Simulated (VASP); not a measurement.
Here is the system:

```xyz
2
Lattice="0.0000 2.8471 2.8471 2.8471 0.0000 2.8471 2.8471 2.8471 0.0000" Properties=species:S:1:pos:R:3 pbc="T T T"
Eu     0.0000     0.0000     0.0000
S      2.8471     2.8471     2.8471
```

Calculation: PBE0 hybrid, VASP's PBE PAW potentials (set 64) (plane waves; VASP 6.6.1). Numerical set-up: 520 eV cut-off, 6×6×6 Γ-centred mesh, Gaussian smearing of 0.050 eV, potentials Eu_2 S.

The 4f electrons are frozen in the core of the lanthanide potential, so 4f levels, which can set the real gap, and their magnetism are missing.

Problem. Give the stress tensor in GPa (positive for a compressed cell).

Solution. 
```
5.28  0.00  0.00
0.00  5.28  0.00
0.00  0.00  5.28
```
The pressure is its mean diagonal, 5.28 GPa.

The compound is EuS in the rock salt structure. This cell is one point of a volume scan, at 0.91 of the reference volume. The cell's shape comes from a PBE relaxation.
